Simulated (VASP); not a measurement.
# In2O3: GW quasiparticle gap

How does the gap of In2O3 change from the starting functional to GW? The cell has space group R-3c. The start is a cell from a database of measured crystal structures.

Method: LDA; plane waves and PAW (In_d_GW, O_GW), in the first sound run; inputs show where later runs differ, in VASP 6.6.1.

## (1) Set-up

Symmetry: R-3c, No. 167, trigonal system. The conventional cell has a = 5.487 Å, b = 5.487 Å, c = 14.510 Å, α = 90.00°, β = 90.00°, γ = 120.00°. Nearest to In lie 6 O at 2.12 to 2.26 Å. Nearest to O lie 4 In at 2.12 to 2.26 Å. Farther neighbours and most contacts between anions are not listed.

Coordinates:

```xyz
10
Lattice="2.7435 1.5840 4.8367 -2.7435 1.5840 4.8367 0.0000 -3.1679 4.8367" Properties=species:S:1:pos:R:3 pbc="T T T"
In    0.0000    0.0000    5.1846
In    0.0000    0.0000    2.0704
In    0.0000    0.0000    9.3254
In    0.0000    0.0000   12.4396
O    -1.1084    1.5840    8.4642
O    -0.8176   -1.7519    8.4642
O     1.9259    0.1679    8.4642
O     1.1084   -1.5840    6.0458
O     0.8176    1.7519    6.0458
O    -1.9259   -0.1679    6.0458
```

## (2) Empty bands

The next step needs empty bands that the ground-state run didn't converge, so the Hamiltonian is diagonalised exactly for NBANDS bands, in a single step. LOPTICS writes the k-derivatives of the orbitals (WAVEDER), which give the long-wavelength limit of the screening.

File INCAR:

```
SYSTEM = In2O3
PREC = Accurate
ENCUT = 440
ISMEAR = 0
SIGMA = 0.01
LREAL = .FALSE.
GGA = CA
NBANDS = 208
ALGO = Exact
NELM = 1
LWAVE = .TRUE.
LCHARG = .FALSE.
LOPTICS = .TRUE.
NEDOS = 1000
CSHIFT = 0.1
```

File POSCAR:

```
In2O3
1.0
    2.7435000000      1.5839604635      4.8366666667
   -2.7435000000      1.5839604635      4.8366666667
    0.0000000000     -3.1679209270      4.8366666667
In O
4 6
Direct
    0.3573100000      0.3573100000      0.3573100000
    0.1426900000      0.1426900000      0.1426900000
    0.6426900000      0.6426900000      0.6426900000
    0.8573100000      0.8573100000      0.8573100000
    0.5480000000      0.9520000000      0.2500000000
    0.2500000000      0.5480000000      0.9520000000
    0.9520000000      0.2500000000      0.5480000000
    0.4520000000      0.0480000000      0.7500000000
    0.7500000000      0.4520000000      0.0480000000
    0.0480000000      0.7500000000      0.4520000000
```

File KPOINTS:

```
Automatic mesh
0
Gamma
4 4 4
0 0 0
```

PAW data sets: In_d_GW and O_GW (LDA family, release 64).

Command:

```bash
$ mpirun -np 8 vasp_std
```

The program printed:

```text
[banner, memory and clock lines left out]
running    8 mpi-ranks, on    1 nodes
 distrk:  each k-point on    8 cores,    1 groups
 distr:  one band on    1 cores,    8 groups

 POSCAR found type information on POSCAR InO
 POSCAR found :  2 types and      10 ions
|                                                                             |
|           W    W    AA    RRRRR   N    N  II  N    N   GGGG   !!!           |
|           W    W   A  A   R    R  NN   N  II  NN   N  G    G  !!!           |
|           W    W  A    A  R    R  N N  N  II  N N  N  G       !!!           |
|           W WW W  AAAAAA  RRRRR   N  N N  II  N  N N  G  GGG   !            |
|           WW  WW  A    A  R   R   N   NN  II  N   NN  G    G                |
|           W    W  A    A  R    R  N    N  II  N    N   GGGG   !!!           |
|                                                                             |
|     For optimal performance we recommend to set                             |
|       NCORE = 2 up to number-of-cores-per-socket                            |
|     NCORE specifies how many cores store one orbital (NPAR=cpu/NCORE).      |
|     This setting can greatly improve the performance of VASP for DFT.       |
|     The default, NCORE=1 might be grossly inefficient on modern             |
|     multi-core architectures or massively parallel machines. Do your        |
|     Unfortunately you need to use the default for GW and RPA                |
|     calculations (for HF NCORE is supported but not extensively tested      |
|     yet).                                                                   |
|                                                                             |

 LDA part: xc-table for (Slater(with rela. corr.)+CA(PZ))
 , standard interpolation
 found WAVECAR, reading the header
  number of bands has changed, file:    54 present:   208
  trying to continue reading WAVECAR, but it might fail
 POSCAR, INCAR and KPOINTS ok, starting setup
 FFT: planning ... GRIDC
 FFT: planning ... GRID_SOFT
 FFT: planning ... GRID
 reading WAVECAR
 random initialization beyond band           54
 the WAVECAR file was read successfully
 initial charge from wavefunction
 entering main loop
       N       E                     dE             d eps       ncg     rms          rms(c)
DIA:   1    -0.638501646705E+02   -0.63850E+02    0.00000E+00     0   0.000E+00
   1 F= -.63850165E+02 E0= -.63850165E+02  d E =-.213809E-12
 writing wavefunctions
 optical routines
 imaginary and real dielectric function
 recalculating local potential from charge density
 direction            1
 direction            2
 direction            3
```

Run time: 66 s. Hardware: 8 MPI ranks of Intel Xeon Platinum 8488C (Sapphire Rapids), shared host; peak memory 3.5 GiB.

The logs omit lines about the potential files and the build; timing stands in the text.

Parts of OUTCAR (step 2):

```text
ion  position               nearest neighbor table
   1  0.357  0.357  0.357-   9 2.12   8 2.12  10 2.12   7 2.26   6 2.26   5 2.26   2 3.11
   2  0.143  0.143  0.143-  10 2.12   8 2.12   9 2.12   7 2.26   6 2.26   5 2.26   1 3.11
   3  0.643  0.643  0.643-   6 2.12   5 2.12   7 2.12   9 2.26  10 2.26   8 2.26   4 3.11
   4  0.857  0.857  0.857-   7 2.12   5 2.12   6 2.12   9 2.26  10 2.26   8 2.26   3 3.11
   5  0.548  0.952  0.250-   3 2.12   4 2.12   1 2.26   2 2.26
   6  0.250  0.548  0.952-   3 2.12   4 2.12   1 2.26   2 2.26
   7  0.952  0.250  0.548-   4 2.12   3 2.12   1 2.26   2 2.26
   8  0.452  0.048  0.750-   1 2.12   2 2.12   3 2.26   4 2.26
   9  0.750  0.452  0.048-   1 2.12   2 2.12   3 2.26   4 2.26
  10  0.048  0.750  0.452-   2 2.12   1 2.12   3 2.26   4 2.26

  LATTYP: Found a trigonal (rhomboedric) cell.
 ALAT       =     5.7817875648
 COS(alpha) =     0.5496857780

 Subroutine GETGRP returns: Found 12 space group operations
 (whereof  6 operations were pure point group operations)

The static configuration has the point symmetry S_6 .
 The point group associated with its full space group is D_3d.

 Found     13 irreducible k-points:

   k-points           NKPTS =     13   k-points in BZ     NKDIM =     13   number of bands    NBANDS=    208

   dimension x,y,z NGX =    40 NGY =   40 NGZ =   40
   dimension x,y,z NGXF=    80 NGYF=   80 NGZF=   80

   ENCUT  =  440.0 eV  32.34 Ry    5.69 a.u.   9.89  9.89  9.89*2*pi/ulx,y,z

   NELECT =      88.0000    total number of electrons

 k-points in reciprocal lattice and weights: Automatic mesh
   0.00000000  0.00000000  0.00000000       0.016
   0.25000000 -0.00000000 -0.00000000       0.094
   0.50000000 -0.00000000 -0.00000000       0.047
   0.25000000  0.25000000 -0.00000000       0.094
   0.50000000  0.25000000  0.00000000       0.188
  -0.25000000  0.25000000  0.00000000       0.094
   0.50000000  0.50000000 -0.00000000       0.047
   0.25000000  0.25000000  0.25000000       0.031
   0.50000000  0.25000000  0.25000000       0.094
  -0.25000000  0.25000000  0.25000000       0.094
   0.50000000  0.50000000  0.25000000       0.094
  -0.25000000  0.50000000  0.25000000       0.094
   0.50000000  0.50000000  0.50000000       0.016

 average (electrostatic) potential at core
       1 -72.5457       2 -72.5457       3 -72.5457       4 -72.5457       5 -70.7280
       6 -70.7280       7 -70.7280       8 -70.7280       9 -70.7280      10 -70.7280

 E-fermi :   3.6054

 k-point     1 :       0.0000    0.0000    0.0000
  band No.  band energies     occupation
    ...
     40       3.1904      2.00000
     41       3.2858      2.00000
     42       3.2858      2.00000
     43       3.5158      2.00000
     44       3.5158      2.00000
     45       4.7673      0.00000
     46       8.9762      0.00000
     47       9.6659      0.00000
     48      10.7349      0.00000
     49      12.5971      0.00000
    ...

 k-point     2 :       0.2500   -0.0000   -0.0000
  band No.  band energies     occupation
    ...
     40       3.0015      2.00000
     41       3.1490      2.00000
     42       3.1570      2.00000
     43       3.3899      2.00000
     44       3.5589      2.00000
     45       6.3541      0.00000
     46       9.4059      0.00000
     47       9.5079      0.00000
     48      10.1372      0.00000
     49      11.2283      0.00000
    ...

 k-point     3 :       0.5000   -0.0000   -0.0000
  band No.  band energies     occupation
    ...
     40       2.6269      2.00000
     41       2.7857      2.00000
     42       2.7857      2.00000
     43       3.5004      2.00000
     44       3.5004      2.00000
     45       8.4415      0.00000
     46       8.4415      0.00000
     47       9.3071      0.00000
     48       9.3071      0.00000
     49      11.8066      0.00000
    ...

  Total       -4.9460867     -4.9460867     -5.2600641      0.0000000      0.0000000      0.0000000
  in kB      -62.8384687    -62.8384687    -66.8274534      0.0000000      0.0000000      0.0000000
  external PRESSURE =     -64.1681303 kB  Pullay stress =       0.0000000 kB

  energy-cutoff  :      440.00
  volume of cell :      126.11
      direct lattice vectors                 reciprocal lattice vectors
     2.743500000  1.583960463  4.836666667     0.182248952  0.105221482  0.068917988
    -2.743500000  1.583960463  4.836666667    -0.182248952  0.105221482  0.068917988
     0.000000000 -3.167920927  4.836666667     0.000000000 -0.210442963  0.068917988

 POSITION                                       TOTAL-FORCE (eV/Angst)
 -----------------------------------------------------------------------------------
      0.00000      0.00000      5.18457         0.000000      0.000000     -0.107999
      0.00000      0.00000      2.07043         0.000000      0.000000      0.107999
      0.00000      0.00000      9.32543         0.000000     -0.000000      0.107999
      0.00000      0.00000     12.43957         0.000000     -0.000000     -0.107999
     -1.10837      1.58396      8.46417        -0.168493      0.000000      0.000000
     -0.81756     -1.75186      8.46417         0.084247     -0.145920      0.000000
      1.92594      0.16790      8.46417         0.084247      0.145920      0.000000
      1.10837     -1.58396      6.04583         0.168493     -0.000000      0.000000
      0.81756      1.75186      6.04583        -0.084247      0.145920      0.000000
     -1.92594     -0.16790      6.04583        -0.084247     -0.145920      0.000000
 -----------------------------------------------------------------------------------
    total drift:                               -0.000000     -0.000000      0.000000

  FREE ENERGIE OF THE ION-ELECTRON SYSTEM (eV)
  ---------------------------------------------------
  free  energy   TOTEN  =       -63.8501646705 eV

  energy  without entropy=      -63.8501646705  energy(sigma->0) =      -63.85016467

 plasma frequency squared (from intraband transitions) (eV^2)
  --------------------------------------------------------------------------------------
       0.000      -0.000       0.000
      -0.000       0.000       0.000
      -0.000       0.000       0.000

[... 3 further parts left out ...]
```

The gap is read on the k-mesh alone, so it is an upper bound where the band edges lie off the mesh.

This step gave:

```yaml
gap_on_the_k_mesh: 1.208 eV
least_direct_gap_on_the_k_mesh: 1.251 eV
```

WAVECAR now holds 208 bands for 88 electrons. Its independent-particle dielectric tensor has xx, yy, zz = 5.5, 5.5, 5.4 on this mesh, which isn't tested for convergence in mesh or bands and lacks local fields.

(Part 1 of 3 ends here.)

[Lines on the potential files, build, host, timing and source positions are cut from VASP's logs without a mark.]

[Logs are printed without paths, hosts, clocks, repeated set-up lines and the standing remarks that a program may print on its own settings, such as how far it seeks lower states.]

[Hosts, paths, dates, database ids (printed as entryN), source tags and the programs' standing remarks are cut or masked in the printed files.]

[Pressures printed for these runs are not shown converged in the cutoff: they can be off by several GPa and have the wrong sign.]

[In band tables of VASP the shares of atoms and orbitals are scaled to a sum of 1 inside the atoms' spheres.]
